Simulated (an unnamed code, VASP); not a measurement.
**BP (honeycomb BP bilayer, AB): VASP beside the unnamed code**

One calculation is typed for both programs; each brings its own data sets. How far apart do they land? Of the first pair: The structure shown is the start of the unnamed-code relaxation below; VASP solves that cell, so the two are compared at the walk's first step.

Calculated with the unnamed code; plane waves, with VASP 6.6.1 beside it; PBE with D3(BJ).

## Step 1: The starting structure

The cell holds 4 atoms: 2 P and 2 B. Cell: a = 3.210 Å, b = 3.210 Å, c = 37.400 Å, α = 90.0°, β = 90.0°, γ = 120.0°. Vacuum lies along c.

As a file:

```cif
data_structure
_symmetry_space_group_name_H-M 'P 1'
_symmetry_Int_Tables_number 1
_cell_length_a 3.2100
_cell_length_b 3.2100
_cell_length_c 37.4000
_cell_angle_alpha 90.000
_cell_angle_beta 90.000
_cell_angle_gamma 120.000
_cell_volume 333.74
loop_
_atom_site_label
_atom_site_type_symbol
_atom_site_fract_x
_atom_site_fract_y
_atom_site_fract_z
_atom_site_occupancy
P1 P 0.66667 0.33333 0.45722 1
P2 P 0.00000 0.00000 0.54278 1
B3 B 0.33333 0.66667 0.45722 1
B4 B 0.66667 0.33333 0.54278 1
```

## Step 2: unnamed code: relaxation, PBE with D3(BJ)

The unnamed code runs on its default PAW (the set named soft_2) files.

The two programs are compared at the cell with which this relaxation starts, whose forces are those of its first step.

File input.yaml:

```yaml
crystal:
  lattice:
    - [3.21, 0.0, 0.0]
    - [-1.605, 2.7799415461, 0.0]
    - [0.0, 0.0, 37.3999999994]
  atoms:
    - { symbol: P, position: [0.6666666667, 0.3333333333, 0.4572192513] }
    - { symbol: B, position: [0.3333333333, 0.6666666667, 0.4572192513] }
    - { symbol: P, position: [0.0, 0.0, 0.5427807487] }
    - { symbol: B, position: [0.6666666667, 0.3333333333, 0.5427807487] }
  periodic: [true, true, false]
kpoints:
  mp_grid: { grid: [12, 12, 1] }
hamiltonian:
  xc: pbe
  dispersion: d3bj
scf:
  occupations: { method: fermi_dirac, width: 0.05 }
  convergence: { dr2_threshold: 1.0e-09 }
relax:
  f_tol: 0.004
  max_steps: 90
  cell: {}
output:
  write_potential: true
  write_density: true
  volumetric_format: npy
```

Started as:

```sh
$ dft run input.yaml --threads 4 --pin off --max-ram 16384MiB --backend cpu --events-out ev --progress --plain --runs-dir out
```

Numbers of over 12 decimals in the logs are rounded to 6 here.

The program printed:

```text
Warning: relax.cell: scf.convergence.dr2_threshold = 1e-9 eV is looser than the 2.29568411292e-10 eV advised for a relaxation that steers and ends on the stress (1e-10 eV for each atom of the cell: 4, times the square of relax.cell.stress_2d_tol = 0.05 N/m over 13.2 Å (the atoms' height at the walk's start and 5 Å past either face), 3.788e-2 GPa, over a crystal's default 0.05). What an SCF threshold leaves in a stress goes as its square root, and in the free energy as the threshold itself, and one threshold admits the most on a small cell: [figures from the program's tests cut] Set scf.convergence.dr2_threshold to 2.29568411292e-10 eV or tighter. [rest of the remark cut]
Engine: dft, aarch64-unknown-linux-gnu
Pseudopotentials: kind: paw
Pseudopotential: P, paw, valence charge 5, recommended cutoff 420 eV (normal), P.paw
Pseudopotential: B, paw, valence charge 3, recommended cutoff 420 eV (normal), B.paw
Functional definition: PBE
  parameter kappa = 0.804
  parameter beta = 0.066725
  exchange = pbe_x(kappa = kappa, mu = beta*pi^2/3)
  correlation = pbe_c(beta = beta)
Crystal: 4 atoms, lattice volume = 333.743 Å³
Basis set: ecut = 420 eV, 6629 PW (Γ), exchange–correlation on 48×48×500 points (8 copies of the dense FFT grid, shifted against one another)
Bands: 12, of which v1, the nominal top of the filled ones, is band 8 counted from 1 (7 counted from 0)
Symmetry: 6 space group operations
Space group: P3m1 (ITA 156), of the structure as read, at distance tolerance 6.9e-5 Å
k-points: 19 of 144 (time reversal used)
Non-local potential: P, projectors of the file, l = 0: 2, l = 1: 2, l = 2: 2
Non-local potential: B, projectors of the file, l = 0: 2, l = 1: 2, l = 2: 1
PAW form: soft (Blöchl's): semilocal exchange-correlation on the pseudo side does not see the compensation charge
PAW one-centre angular grid: P, 110 points (default); XC on 64 Gauss nodes
PAW one-centre angular grid: B, 110 points (default); XC on 64 Gauss nodes
Initial density: superposition of atomic densities (neutral atoms: chi_scale 0, normalization atom), corrected by the library's trained network
Initial wavefunctions: pseudopotential atomic-orbital guess
Functional: x = pbe(κ = 0.804, μ = 0.219515), c = pbe(β = 0.066725)
SCF iter   1: F=—  HF=-1824.017666 eV  |F-HF|=—  |Δ(HF+E_count)|=         —  Δρ=1.45e-3  dr2=2.58e-2  ethr=1.77e-3  ⟨swp⟩=12.9  Hψ=2819  notcnv=0
preconditioner: auto → Resta (q_TF=auto, 1.644 Å⁻¹)  ε∞=1.7  [insulator: Δε(μ)=0.820 eV  Ē_g=9.795 eV  σ=0.050 eV  W_gap=1.00  n_scr=18 (ndim 8)  ℏωp=8.1 eV  f_vac=0.784  D(μ)=0.00/eV (n_scr^D=0)  ε∞_Penn≈1.7  vacuum switching on, ρ_ref=7.0e-3 e/Å³]
SCF iter   2: F=—  HF=-1824.015179 eV  |F-HF|=—  |Δ(HF+E_count)|=   2.49e-3  Δρ=7.63e-4  dr2=1.52e-2  ethr=1.61e-4  ⟨swp⟩=4.3  Hψ=737  notcnv=0
SCF iter   3: F=—  HF=-1824.013246 eV  |F-HF|=—  |Δ(HF+E_count)|=   1.93e-3  Δρ=3.90e-4  dr2=1.31e-3  ethr=9.50e-5  ⟨swp⟩=2.7  Hψ=397  notcnv=0
SCF iter   4: F=—  HF=-1824.013308 eV  |F-HF|=—  |Δ(HF+E_count)|=   6.15e-5  Δρ=1.83e-4  dr2=1.53e-4  ethr=8.17e-6  ⟨swp⟩=2.5  Hψ=361  notcnv=0
SCF iter   5: F=—  HF=-1824.013384 eV  |F-HF|=—  |Δ(HF+E_count)|=   7.62e-5  Δρ=6.28e-5  dr2=1.10e-5  ethr=9.54e-7  ⟨swp⟩=2.7  Hψ=440  notcnv=0
SCF iter   6: F=—  HF=-1824.013402 eV  |F-HF|=—  |Δ(HF+E_count)|=   1.77e-5  Δρ=1.62e-5  dr2=8.66e-7  ethr=6.90e-8  ⟨swp⟩=3.3  Hψ=484  notcnv=0
SCF iter   7: F=—  HF=-1824.013371 eV  |F-HF|=—  |Δ(HF+E_count)|=   3.10e-5  Δρ=5.35e-6  dr2=7.09e-8  ethr=5.41e-9  ⟨swp⟩=3.1  Hψ=453  notcnv=0
SCF iter   8: F=—  HF=-1824.013371 eV  |F-HF|=—  |Δ(HF+E_count)|=   3.88e-7  Δρ=7.78e-7  dr2=2.87e-9  ethr=4.43e-10  ⟨swp⟩=2.8  Hψ=437  notcnv=0
SCF iter   9: F=-1824.013371 eV  HF=-1824.013371 eV  |F-HF|=2.16e-9  |Δ(HF+E_count)|=   2.62e-8  Δρ=2.09e-7  dr2=1.35e-10  ethr=6.25e-12  ⟨swp⟩=12.1  Hψ=1903  notcnv=0
SCF 1 converged in 9 iterations: F = -1824.013371 eV  dr2 = 1.35e-10
  greatest PAW one-centre occupation: 0.778 electrons in one spin orbital (limit 2), on the P atom at site 0 (counted from 0), in its partial waves of l = 0
relax step   1: F+E_penalty+E_count = -1824.01337117 eV  Δ(F+E_penalty+E_count) = +0.000e0 eV  max|allowed force component| = 2.490e-1 eV/Å  Δτ_max = 0.0000 Å  P = -0.974 N/m  Ω = 333.743 Å³  fix = [c, alpha, beta]  reactions: c -0.000 N/m  (9 SCF iters, accepted)
[...]
relax step   4: F+E_penalty+E_count = -1824.05274200 eV  Δ(F+E_penalty+E_count) = -5.864e-4 eV  max|allowed force component| = 1.130e-2 eV/Å  Δτ_max = 0.0046 Å  P = +0.022 N/m  Ω = 332.122 Å³  energy of the carried Pulay correction = +1.881e-4 eV  fix = [c, alpha, beta]  reactions: c +0.000 N/m  (7 SCF iters, accepted)
[...]
relax step   5: F+E_penalty+E_count = -1824.05276414 eV  Δ(F+E_penalty+E_count) = -2.214e-5 eV  max|allowed force component| = 4.510e-4 eV/Å  Δτ_max = 0.0028 Å  P = -0.004 N/m  Ω = 332.165 Å³  energy of the carried Pulay correction = +1.831e-4 eV  fix = [c, alpha, beta]  reactions: c -0.000 N/m  (6 SCF iters, accepted)
[...]
relax step   6: F+E_penalty+E_count = -1824.05257799 eV  Δ(F+E_penalty+E_count) = +1.861e-4 eV  max|allowed force component| = 4.549e-4 eV/Å  Δτ_max = 0.0000 Å  P = -0.008 N/m  Ω = 332.165 Å³  fix = [c, alpha, beta]  reactions: c -0.000 N/m  stress off target by 7.84e-3 N/m on what of the cell is left free  SCF on the basis re-selected at this cell (its energy is not comparable with the rows above)  (3 SCF iters)
basis re-selected at this cell: Δ(F+E_penalty+E_count) = +1.861e-4 eV, ΔP = -0.004 N/m vs the last step (what re-selecting the basis moved, of the pressure what is left beyond the Pulay correction that the steps carried, after the strain that the cell walked since its last selection, with what the two solves' SCF thresholds leave and, on support functions, any second-order correction that the steps lacked; it is no m [...]
WARN: The output density's exchange-correlation potential varies sharply where the density is thin. Do not read a vacuum level from v_tot or v_xc, or from such a field of the output density. On a cell that repeats whose density bears no net charge and no dipole along the vacuum's axis use v_es (v_loc + v_h of the components); under efield.dipole_correction with no amplitude use v_es + v_field, which holds any externa [...]
SCF converged after 3 iterations
Free energy (F): -1824.052578 eV
Harris-Foulkes:  -1824.052578 eV  (|F-HF|=4.07e-9)
Internal energy: -1824.052563 eV  (E = F + TS)
E sigma→0 (E₀):  -1824.052570 eV
Entropy (-TS):   -0.000015 eV (-0.004 meV/atom)
Fermi energy:    -4.757020 eV
--- Per-component energies (eV) ---
  E_band       = -179.148701
  E_kinetic    = 238.033907
  E_local      = -19108.263386  (includes V_loc(G=0)·N_el)
  E_nonlocal   = 92.050172
  E_hartree    = 9408.109293
  E_xc         = -186.490271
  E_vxc        = -196.500920  (∫ρ·V_xc dr)
  E_paw        = -1296.231879  (= ΣΔE_a)
  E_vpaw       = -20.686955  (= ΣTr[D̂ρ^β])
  E_aug_tail   = 0.000001  (compensation charges beyond the density's cutoff)
  E_ewald      = 9029.461351
  E_disp       = -0.721750  (pairwise vdW)
  E_smearing   = -0.000015  (= −TS)
  E_closure    = 0.000000  (closes the sum)
  Σ components = -1824.052578   (vs F -1824.052578, Δ=0.00e0)
--- Forces (eV/Å), atoms counted from 1 ---
  atom   1  P     -0.00000000    -0.00000000     0.00014109
  atom   2  B     -0.00000000    -0.00000000     0.00007103
  atom   3  P      0.00000000    -0.00000000    -0.00045462
  atom   4  B      0.00000000    -0.00000000     0.00024370
  max |Σ_I F_I| component: 1.20e-6 eV/Å
--- 2D stress c σ (N/m, compression-positive) ---
       -0.007838      -0.000000      -0.000000
       -0.000000      -0.007838      -0.000000
       -0.000000      -0.000000      -0.000000
  P = ½ c Tr σ = -0.0078 N/m
--- Band table (eV; the first three rows and the last of 19) ---
  k-point 0: bands = [... 4 lower, -6.8845, -6.8845, -6.7259, -6.7259, -1.3262, -0.6075, -0.5656, -0.5656]
  k-point 1: bands = [... 4 lower, -7.4262, -7.2588, -7.0932, -6.9292, -1.2160, -0.7931, -0.5855, -0.4355]
  k-point 2: bands = [... 4 lower, -8.5178, -8.1566, -7.5735, -7.4005, -1.2771, -1.0651, -0.7044, -0.0619]
  k-point 18: bands = [... 4 lower, -11.5404, -11.3804, -5.5191, -5.1303, -4.3886, -3.9148, 1.0138, 1.3715]
  the weakly bound empty levels are not read free of the cell's end (no_gap_told)
--- Relaxed structure (5 steps of the walk, 5 accepted, 1 SCFs on fresh bases) ---
  F+E_penalty+E_count = -1824.05257799 eV   max|allowed force component| = 4.549e-4 eV/Å   (the final SCF, on the basis selected at the relaxed cell)
  cell:  # Å, volume = 332.1654 Å³
    - [3.202404, 0, 0]
    - [-1.601202, 2.773363, 0]
    - [0, 0, 37.3999999994]
  atoms:
    - { symbol: P, position: [0.666667, 0.333333, 0.452894] }
    - { symbol: B, position: [0.333333, 0.666667, 0.452346] }
    - { symbol: P, position: [2.4500632344094067e-17, -9.251858538489118e-17, 0.547570] }
    - { symbol: B, position: [0.666667, 0.333333, 0.547190] }
```

Run time: 14 s. Hardware: 4 threads of Arm Neoverse V1, shared host; peak memory 0.55 GiB.

In the SCF lines HF is the Harris–Foulkes energy and dr2 the Hartree energy of the density residual, in eV; the loop may stop once dr2 is under the threshold and the program's other checks hold. Hψ counts applications of the Hamiltonian.

## Step 3: VASP: single point, PBE with D3(BJ), start cell, pair 1

The same cell, functional, mesh and smearing now go to VASP, with its own data sets.

Lines of VASP's logs that name or quote its potential files are left out.

File INCAR:

```
SYSTEM = BP
PREC = Accurate
ENCUT = 420
EDIFF = 1E-06
NELM = 120
ISMEAR = -1
SIGMA = 0.05
LREAL = .FALSE.
ALGO = Normal
GGA = PE
IVDW = 12
NBANDS = 14
LORBIT = 11
LWAVE = .FALSE.
LCHARG = .FALSE.
ISIF = 2
LDIPOL = .TRUE.
IDIPOL = 3
DIPOL = 0.5 0.5 0.5
LVHAR = .TRUE.
LASPH = .TRUE.
GGA_COMPAT = .FALSE.
EFERMI = MIDGAP
NELMDL = -8
```

File POSCAR:

```
BP
1.0
    3.2100000000      0.0000000000      0.0000000000
   -1.6050000000      2.7799420000      0.0000000000
    0.0000000000      0.0000000000     37.4000000000
P B
2 2
Direct
    0.6666666067      0.3333332134      0.4572192513
    0.9999999400      0.9999998801      0.5427807487
    0.3333332734      0.6666665467      0.4572192513
    0.6666666067      0.3333332134      0.5427807487
```

File KPOINTS:

```
Automatic mesh
0
Gamma
12 12 1
0 0 0
```

The projector-augmented-wave data sets are P and B (PBE family, release 64).

Started as:

```sh
$ mpirun -np 1 vasp_std
```

The program printed:

```text
[banner, memory and clock lines left out]
running    1 mpi-ranks, on    1 nodes
 distrk:  each k-point on    1 cores,    1 groups
 distr:  one band on    1 cores,    1 groups

 POSCAR found type information on POSCAR P B
 POSCAR found :  2 types and       4 ions
 LDA part: xc-table for (Slater+PW92), standard interpolation
 POSCAR, INCAR and KPOINTS ok, starting setup
 FFT: planning ... GRIDC
 FFT: planning ... GRID_SOFT
 FFT: planning ... GRID
 WAVECAR not read
 entering main loop
       N       E                     dE             d eps       ncg     rms          rms(c)
DAV:   1     0.105913754716E+03    0.10591E+03   -0.43152E+03   540   0.648E+02
DAV:   2    -0.123253774908E+02   -0.11824E+03   -0.10607E+03   914   0.134E+02
DAV:   3    -0.255140239300E+02   -0.13189E+02   -0.13041E+02   700   0.588E+01
DAV:   4    -0.258270899422E+02   -0.31307E+00   -0.31198E+00   740   0.110E+01
DAV:   5    -0.258364291318E+02   -0.93392E-02   -0.93339E-02   730   0.192E+00
DAV:   6    -0.258368626674E+02   -0.43354E-03   -0.43349E-03   816   0.420E-01
DAV:   7    -0.258368773499E+02   -0.14682E-04   -0.14682E-04   784   0.599E-02
DAV:   8    -0.258368775236E+02   -0.17367E-06   -0.17295E-06   710   0.664E-03    0.102E+01
DAV:   9    -0.244904702435E+02    0.13464E+01   -0.19283E+00   712   0.839E+00    0.572E+00
DAV:  10    -0.242368385729E+02    0.25363E+00   -0.59014E-01   718   0.460E+00    0.153E+00
DAV:  11    -0.242208686972E+02    0.15970E-01   -0.86390E-02   798   0.173E+00    0.552E-01
DAV:  12    -0.242196611630E+02    0.12075E-02   -0.31376E-03   824   0.357E-01    0.395E-01
DAV:  13    -0.242178050726E+02    0.18561E-02   -0.10355E-03   706   0.209E-01    0.134E-01
DAV:  14    -0.242171503736E+02    0.65470E-03   -0.42598E-04   730   0.123E-01    0.754E-02
[...]
DAV:  20    -0.242179860079E+02   -0.11184E-03   -0.53181E-06   658   0.101E-02    0.282E-03
DAV:  21    -0.242180212649E+02   -0.35257E-04   -0.97856E-07   672   0.418E-03    0.256E-03
DAV:  22    -0.242180523443E+02   -0.31079E-04   -0.11651E-06   644   0.453E-03    0.757E-04
DAV:  23    -0.242180672096E+02   -0.14865E-04   -0.39557E-07   604   0.220E-03    0.837E-04
DAV:  24    -0.242180740024E+02   -0.67928E-05   -0.14771E-07   524   0.139E-03    0.487E-04
DAV:  25    -0.242180764186E+02   -0.24162E-05   -0.48882E-08   524   0.831E-04    0.387E-04
DAV:  26    -0.242180776544E+02   -0.12358E-05   -0.16026E-08   488   0.528E-04    0.113E-04
DAV:  27    -0.242180779357E+02   -0.28137E-06   -0.30025E-09   518   0.246E-04
   1 F= -.24988228E+02 E0= -.24988213E+02  d E =-.292072E-04
```

Hardware: 1 MPI rank of AMD EPYC 9R45 (Zen 5), shared host.

[end of part 1 of 2]

[Lines on the potential files, build, host, timing and source positions are cut from VASP's logs without a mark.]

[Logs are printed without paths, hosts, clocks, repeated set-up lines and the standing remarks that a program may print on its own settings, such as how far it seeks lower states.]

[Hosts, paths, dates, database ids (printed as entryN), source tags and the programs' standing remarks are cut or masked in the printed files.]

[VASP runs that did not converge can be left out without a line of their own.]
